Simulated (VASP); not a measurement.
All values below come from PBE GGA, VASP's PBE PAW potentials (set 64) (plane waves; VASP).

VASP ran on this input.

INCAR:
```
SIGMA = 0.05
NUPDOWN = 1
ALGO = Normal   # blocked Davidson
ISMEAR = 0   # Gaussian
PREC = Normal
NELM = 100
LWAVE = .FALSE.
LVHAR = .TRUE.
SYMPREC = 1E-4
LASPH = .TRUE.   # aspherical one-centre terms
LMAXMIX = 4
DIPOL = 0.5 0.5 0.5
LCHARG = .FALSE.
EDIFF = 1E-6   # SCF stop (eV)
LREAL = Auto   # projection in real space or not
LORBIT = 11
IDIPOL = 3
ISPIN = 2   # spin-polarised
ENCUT = 450
MAGMOM = 43*0.0233
NELMIN = 4
GGA = PE   # PBE
LDIPOL = .TRUE.
SYSTEM = Ge(100) with 1 NH2
```

File KPOINTS:
```
kpoints
0
gamma
  4 4 1
```

### POSCAR
```
Ge(100) with 1 NH2
8.145870
  1.0000000000   0.0000000000   0.0000000000
  0.0000000000   1.0000000000   0.0000000000
  0.0000000000   0.0000000000   3.4679659754
Ge H N
32 10 1
Direct
  0.0000163078   0.9999562000   0.3001363254
  0.2500389107   0.0000141595   0.3505271374
  0.2499073600   0.2497657580   0.4017387587
  0.0000261848   0.2502516271   0.4526783509
  0.9999567335   0.0001173625   0.5036310123
  0.2491478680   0.9998542593   0.5549035899
  0.2483035749   0.2498408374   0.6062994668
  0.0004901682   0.3372357445   0.6545905259
  0.0000178807   0.5000054850   0.3001325606
  0.2500673623   0.4999907330   0.3505618994
  0.2499630597   0.7501665365   0.4017164847
  0.0000256578   0.7498530476   0.4527031057
  0.9999746186   0.4993418427   0.5036065958
  0.2498798305   0.5004466507   0.5543219157
  0.2542301117   0.7481183862   0.6065019050
  0.9998968772   0.6609948591   0.6463802906
  0.4999867120   0.9999457456   0.3001274241
  0.7499505892   0.0000234103   0.3505235605
  0.7500893183   0.2497633026   0.4017456324
  0.4999803381   0.2503369270   0.4526583820
  0.5000739403   0.9998698725   0.5037199018
  0.7506942863   0.9999567870   0.5549085664
  0.7513892062   0.2498217145   0.6061022367
  0.5000390208   0.3411296819   0.6459694648
  0.4999873034   0.5000247452   0.3001249159
  0.7499179561   0.4999805435   0.3505578352
  0.7500529956   0.7501687831   0.4017279883
  0.4998906442   0.7497021977   0.4527061604
  0.5000624818   0.5000444748   0.5036946308
  0.7499732908   0.5004160138   0.5543267683
  0.7457923910   0.7481817183   0.6064824467
  0.4999969078   0.6629511634   0.6664459868
  0.9999895362   0.1480296284   0.2654703973
  0.9999956604   0.8519636021   0.2654611607
  0.9999944898   0.6480506608   0.2654754064
  0.9999903493   0.3519644331   0.2654783186
  0.5000046421   0.1480294941   0.2654655332
  0.5000047743   0.8519703387   0.2654635131
  0.5000032993   0.6480372536   0.2654717689
  0.5000056031   0.3519636684   0.2654760571
  0.8866152319   0.3193378459   0.7410318458
  0.9932855651   0.1440182464   0.7317836691
  0.0283539604   0.2340332584   0.7146075038
```

POTCAR, in this order: Ge H N (PBE.64 set). Program: vasp_std. Read from the step before: WAVECAR.

Output

**OSZICAR**
```
       N       E                     dE             d eps       ncg     rms          rms(c)
DAV:   1    -0.177566649908E+03   -0.17757E+03   -0.62059E-07  2972   0.296E-03    0.552E-04
DAV:   2    -0.177566649851E+03    0.57670E-07   -0.45526E-07  3000   0.448E-03    0.482E-04
DAV:   3    -0.177566649806E+03    0.44252E-07   -0.76436E-08  2250   0.172E-03    0.798E-05
DAV:   4    -0.177566649805E+03    0.14197E-08   -0.18752E-08  2186   0.285E-04
   1 F= -.17756665E+03 E0= -.17756051E+03  d E =-.122787E-01  mag=     1.0000
```

OUTCAR:
```
------------------------ aborting loop because EDIFF is reached ----------------------------------------
  FORCE on cell =-STRESS in cart. coord.  units (eV):
  Direction    XX          YY          ZZ          XY          YZ          ZX
  --------------------------------------------------------------------------------------
  Total       -1.3006119      8.4146024     -2.9331693      3.5447761      0.0656875      2.0204972
  in kB       -1.1116577      7.1921201     -2.5070354      3.0297873      0.0561443      1.7269572
  external PRESSURE =       1.1911423 kB  Pullay stress =       0.0000000 kB
  volume of cell :     1874.51
      direct lattice vectors                 reciprocal lattice vectors
     8.145870000  0.000000000  0.000000000     0.122761596  0.000000000  0.000000000
     0.000000000  8.145870000  0.000000000     0.000000000  0.122761596  0.000000000
     0.000000000  0.000000000 28.249600000     0.000000000  0.000000000  0.035398731
 POSITION                                       TOTAL-FORCE (eV/Angst)
 -----------------------------------------------------------------------------------
      0.00013      8.14551      8.47873         0.000442     -0.004025     -0.021668
      2.03678      0.00012      9.90225        -0.015879      0.005007     -0.101482
      2.03571      2.03456     11.34896        -0.006098     -0.030624     -0.059889
      0.00021      2.03852     12.78798         0.000777      0.028059     -0.080998
      8.14552      0.00096     14.22737        -0.007078      0.018002     -0.037260
      2.02953      8.14468     15.67580        -0.101436     -0.088060      0.239275
      2.02265      2.03517     17.12772        -0.174143     -0.054884      0.158453
      0.00399      2.74708     18.49192         0.008704     -0.765522     -0.391775
      0.00015      4.07298      8.47862        -0.000624      0.005307     -0.012806
      2.03702      4.07286      9.90323        -0.006054     -0.003255     -0.071469
      2.03617      6.11076     11.34833        -0.001603      0.025047     -0.063197
      0.00021      6.10821     12.78868        -0.009395     -0.031103     -0.049139
      8.14566      4.06757     14.22668        -0.002174     -0.144608     -0.115678
      2.03549      4.07657     15.65937         0.020078      0.034630     -0.178884
      2.07093      6.09408     17.13344         0.751516     -0.376193      0.478511
      8.14503      5.38438     18.25998         0.013599     -0.063095      0.287314
      4.07283      8.14543      8.47848        -0.000531     -0.003727     -0.025838
      6.10900      0.00019      9.90215         0.012718      0.004359     -0.101164
      6.11013      2.03454     11.34915         0.006988     -0.029763     -0.057462
      4.07277      2.03921     12.78742         0.006525      0.047890     -0.056829
      4.07354      8.14481     14.22989        -0.015416     -0.004767      0.052853
      6.11506      8.14552     15.67595         0.100180     -0.103247      0.227139
      6.12072      2.03502     17.12215         0.147508     -0.055448      0.174291
      4.07325      2.77880     18.24838        -0.012791      0.622992     -0.173211
      4.07283      4.07314      8.47841        -0.001132      0.004166     -0.019097
      6.10873      4.07278      9.90312         0.005490     -0.002692     -0.071411
      6.10983      6.11078     11.34865        -0.003061      0.025255     -0.057050
      4.07204      6.10698     12.78877         0.010279     -0.044227     -0.039583
      4.07344      4.07330     14.22917        -0.000659     -0.004745     -0.081661
      6.10918      4.07632     15.65951        -0.032395      0.053788     -0.180248
      6.07513      6.09459     17.13289        -0.761659     -0.380659      0.460333
      4.07291      5.40031     18.82683        -0.000222      0.328379     -0.445518
      8.14578      1.20583      7.49943        -0.000999      0.053374      0.085531
      8.14583      6.93998      7.49917        -0.000858     -0.054522      0.075639
      8.14583      5.27894      7.49957        -0.000494      0.061344      0.084185
      8.14579      2.86706      7.49966        -0.000664     -0.054057      0.086111
      4.07297      1.20583      7.49930        -0.000515      0.052883      0.081899
      4.07297      6.94004      7.49924        -0.000382     -0.055205      0.075615
      4.07296      5.27883      7.49947        -0.000321      0.060566      0.080810
      4.07298      2.86705      7.49959        -0.000345     -0.053209      0.085299
      7.22225      2.60128     20.93385         3.332842     -1.510258     -2.098965
      8.09118      1.17315     20.67260        -1.629540     -5.427817      1.911873
      0.23097      1.90640     20.18738        -1.631178      7.914668     -0.052850
 -----------------------------------------------------------------------------------
    total drift:                                0.016381     -0.093858      0.198682
  FREE ENERGIE OF THE ION-ELECTRON SYSTEM (eV)
  ---------------------------------------------------
  free  energy   TOTEN  =      -177.5666498049 eV

  energy  without entropy=     -177.5543711026  energy(sigma->0) =     -177.56051045

 total charge

# of ion       s       p       d       tot
------------------------------------------
    1        1.102   1.358   0.080   2.540
    2        1.124   1.228   0.053   2.405
    3        1.132   1.208   0.055   2.394
    4        1.134   1.211   0.055   2.400
    5        1.137   1.203   0.055   2.395
    6        1.139   1.177   0.055   2.370
    7        1.144   1.201   0.052   2.397
    8        1.120   1.107   0.102   2.329
    9        1.102   1.357   0.080   2.540
   10        1.123   1.226   0.052   2.402
   11        1.132   1.208   0.055   2.394
   12        1.136   1.205   0.055   2.395
   13        1.143   1.203   0.056   2.401
   14        1.148   1.183   0.059   2.390
   15        1.151   1.159   0.049   2.359
   16        1.200   1.055   0.039   2.294
   17        1.103   1.358   0.080   2.541
   18        1.124   1.228   0.053   2.404
   19        1.132   1.208   0.055   2.394
   20        1.136   1.205   0.055   2.396
   21        1.138   1.195   0.054   2.387
   22        1.139   1.179   0.055   2.372
   23        1.148   1.199   0.052   2.399
   24        1.205   1.046   0.039   2.290
   25        1.102   1.358   0.080   2.541
   26        1.123   1.226   0.052   2.402
   27        1.131   1.207   0.054   2.393
   28        1.133   1.208   0.055   2.396
   29        1.140   1.204   0.055   2.400
   30        1.149   1.183   0.059   2.391
   31        1.151   1.160   0.049   2.359
   32        1.271   0.891   0.026   2.187
   33        0.536   0.013   0.000   0.550
   34        0.537   0.013   0.000   0.550
   35        0.536   0.013   0.000   0.550
   36        0.536   0.013   0.000   0.550
   37        0.536   0.013   0.000   0.550
   38        0.537   0.013   0.000   0.550
   39        0.536   0.013   0.000   0.550
   40        0.536   0.013   0.000   0.550
   41        0.394   0.008   0.000   0.402
...
```
(Selected blocks of OUTCAR.)

This is a single-point run on an unrelaxed geometry: in the NH2 group one N–H bond is strongly stretched and the other too short, and forces there reach about 8 eV/Å. The energy is therefore not that of relaxed NH2 on the surface.

The cell is a thin slab with vacuum, built from Ge (diamond).
